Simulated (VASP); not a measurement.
OSZICAR of a VASP run on CsI (CsCl type):

### OSZICAR
```
       N       E                     dE             d eps       ncg     rms          rms(c)
DAV:   1     0.943809639620E+02    0.94381E+02   -0.60424E+03   480   0.105E+03
DAV:   2     0.578363775219E+01   -0.88597E+02   -0.83153E+02   712   0.166E+02
DAV:   3    -0.109046660518E+01   -0.68741E+01   -0.68573E+01   608   0.537E+01
DAV:   4    -0.115900805096E+01   -0.68541E-01   -0.68519E-01   548   0.671E+00
DAV:   5    -0.115966400510E+01   -0.65595E-03   -0.65593E-03   612   0.686E-01    0.445E+00
DAV:   6     0.324193286069E+01    0.44016E+01   -0.20555E+00   480   0.218E+01    0.175E+00
DAV:   7     0.449365418562E+01    0.12517E+01   -0.17014E+00   480   0.151E+01    0.132E+00
DAV:   8     0.440794828520E+01   -0.85706E-01   -0.41621E-02   572   0.237E+00    0.757E-01
DAV:   9     0.401858615085E+01   -0.38936E+00   -0.56893E-01   480   0.732E+00    0.298E-01
DAV:  10     0.437786981779E+01    0.35928E+00   -0.46857E-01   480   0.807E+00    0.458E-01
DAV:  11     0.405400959954E+01   -0.32386E+00   -0.32299E-01   480   0.648E+00    0.260E-01
DAV:  12     0.435830190388E+01    0.30429E+00   -0.47493E-01   480   0.846E+00    0.949E-02
DAV:  13     0.435928360180E+01    0.98170E-03   -0.39191E-03   604   0.462E-01    0.139E-01
DAV:  14     0.435919884913E+01   -0.84753E-04   -0.42666E-05   556   0.540E-02    0.139E-01
DAV:  15     0.434317535715E+01   -0.16023E-01   -0.28388E-03   488   0.673E-01    0.152E-01
DAV:  16     0.433052609318E+01   -0.12649E-01   -0.16385E-02   480   0.159E+00    0.457E-01
DAV:  17     0.432877869603E+01   -0.17474E-02   -0.70685E-04   536   0.284E-01    0.451E-01
DAV:  18     0.432877852899E+01   -0.16704E-06   -0.12503E-05   560   0.310E-02    0.457E-01
DAV:  19     0.432841674062E+01   -0.36179E-03   -0.19609E-04   512   0.108E-01    0.474E-01
DAV:  20     0.432828879783E+01   -0.12794E-03   -0.33446E-04   512   0.169E-01    0.588E-01
DAV:  21     0.432815288911E+01   -0.13591E-03   -0.64111E-05   580   0.593E-02    0.646E-01
DAV:  22     0.432867844747E+01    0.52556E-03   -0.10079E-03   560   0.220E-01    0.383E-01
DAV:  23     0.432890795937E+01    0.22951E-03   -0.55928E-04   552   0.134E-01    0.191E-01
DAV:  24     0.432896090326E+01    0.52944E-04   -0.15434E-04   544   0.741E-02    0.691E-02
DAV:  25     0.432895180150E+01   -0.91018E-05   -0.14675E-05   504   0.361E-02    0.458E-02
DAV:  26     0.432893614897E+01   -0.15653E-04   -0.63063E-06   500   0.253E-02    0.284E-02
DAV:  27     0.432891732144E+01   -0.18828E-04   -0.10544E-05   564   0.278E-02    0.108E-02
DAV:  28     0.432890177242E+01   -0.15549E-04   -0.66792E-06   492   0.367E-02    0.101E-02
DAV:  29     0.432890743454E+01    0.56621E-05   -0.24553E-06   496   0.211E-02    0.109E-02
DAV:  30     0.432890299225E+01   -0.44423E-05   -0.28737E-06   492   0.203E-02    0.177E-02
DAV:  31     0.432890353048E+01    0.53823E-06   -0.23101E-07   536   0.460E-03    0.190E-02
DAV:  32     0.432890310573E+01   -0.42475E-06   -0.13466E-07   408   0.486E-03    0.182E-02
DAV:  33     0.432890398551E+01    0.87978E-06   -0.16468E-07   364   0.440E-03    0.160E-02
DAV:  34     0.432890420490E+01    0.21939E-06   -0.11195E-07   364   0.354E-03    0.137E-02
DAV:  35     0.432890249767E+01   -0.17072E-05   -0.79495E-07   516   0.998E-03    0.775E-03
DAV:  36     0.432890219595E+01   -0.30172E-06   -0.53443E-07   568   0.703E-03    0.353E-03
DAV:  37     0.432890226316E+01    0.67204E-07   -0.50514E-08   320   0.189E-03
   1 F= 0.43289023E+01 E0= 0.43289023E+01  d E =0.000000E+00
       N       E                     dE             ncg
       N       E                     dE             ncg
       N       E                     dE             ncg
```

Q: Which electronic solver shows in the log?

A: It is blocked Davidson (ALGO = Normal, or the opening steps of other solvers). The INCAR had ALGO = Normal.

Q: Can the final energy be trusted as converged?

A: The run converged. It stopped with EDIFF = 1E-7, NELM = 100 (MS2 meta-GGA, plane waves, VASP's PBE PAW potentials (set 64)).

The compound is CsI in the CsCl type structure. It was relaxed first.
